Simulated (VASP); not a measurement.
A convergence study with VASP on Hf (hcp): a few settings are varied, all else stays as given below, so the limit is that of these other settings. The cell's lengths are 1 % over those of the tabulated start and one atom is moved, so it is off equilibrium.

```xyz
2
Lattice="1.6110 -2.7902 0.0000 1.6110 2.7902 0.0000 0.0000 0.0000 5.1005" Properties=species:S:1:pos:R:3 pbc="T T T"
Hf     1.6110     0.9301     1.2751
Hf     1.6716    -0.9301     3.8254
```

These are LDA (Ceperley-Alder, Perdew-Zunger), VASP's LDA PAW potentials (set 64) (plane waves; VASP) values and carry that method's errors. The last row used: ADDGRID = .TRUE., 500 eV cut-off, 15×15×8 Γ-centred mesh, first-order Methfessel-Paxton smearing of 0.10 eV, potentials Hf_pv.

```csv
setting,E (eV/atom),pressure (GPa),largest force (eV/Å),plane waves
"ADDGRID = unset, ENCUT = 200, PREC = Low",-10.6052,-12.20,0.112,308
"ADDGRID = unset, ENCUT = 200, PREC = Normal",-10.6048,-12.24,0.108,308
"ADDGRID = .TRUE., ENCUT = 200, PREC = Normal",(withheld),(withheld),0.108,308
"ADDGRID = unset, ENCUT = 200, PREC = Accurate",-10.6048,-12.22,0.108,308
"ADDGRID = .TRUE., ENCUT = 200, PREC = Accurate",-10.6048,-12.22,0.108,308
"ADDGRID = unset, ENCUT = 300, PREC = Low",-10.6244,-10.09,0.118,559
"ADDGRID = unset, ENCUT = 300, PREC = Normal",-10.6240,-10.12,0.114,559
"ADDGRID = .TRUE., ENCUT = 300, PREC = Normal",-10.6240,-10.11,0.114,559
"ADDGRID = unset, ENCUT = 300, PREC = Accurate",-10.6240,-10.11,0.114,559
"ADDGRID = .TRUE., ENCUT = 300, PREC = Accurate",-10.6240,-10.11,0.114,559
"ADDGRID = unset, ENCUT = 400, PREC = Low",-10.6250,-9.86,0.115,847
"ADDGRID = unset, ENCUT = 400, PREC = Normal",-10.6246,-9.87,0.113,847
"ADDGRID = .TRUE., ENCUT = 400, PREC = Normal",-10.6246,-9.87,0.113,847
"ADDGRID = unset, ENCUT = 400, PREC = Accurate",-10.6246,-9.87,0.113,847
"ADDGRID = .TRUE., ENCUT = 400, PREC = Accurate",-10.6246,-9.87,0.113,847
"ADDGRID = unset, ENCUT = 500, PREC = Low",(withheld),(withheld),0.112,1194
"ADDGRID = unset, ENCUT = 500, PREC = Normal",-10.6250,-9.82,0.113,1194
"ADDGRID = .TRUE., ENCUT = 500, PREC = Normal",-10.6250,-9.81,0.113,1194
"ADDGRID = unset, ENCUT = 500, PREC = Accurate",-10.6250,-9.82,0.113,1194
"ADDGRID = .TRUE., ENCUT = 500, PREC = Accurate",-10.6250,-9.81,0.113,1194
```

**Question.** Fill in the missing entries.

**Answer.** 
- ADDGRID = unset, ENCUT = 500, PREC = Low, E (eV/atom): -10.6252
- ADDGRID = unset, ENCUT = 500, PREC = Low, pressure (GPa): -9.79
- ADDGRID = .TRUE., ENCUT = 200, PREC = Normal, E (eV/atom): -10.6047
- ADDGRID = .TRUE., ENCUT = 200, PREC = Normal, pressure (GPa): -12.23

Left out are rungs that failed or repeat a setting and relaxations that didn't move; long series are thinned to 24 rows.

The compound is Hf in the hcp structure. The cell was not relaxed at this level, it is distorted from the ideal structure.
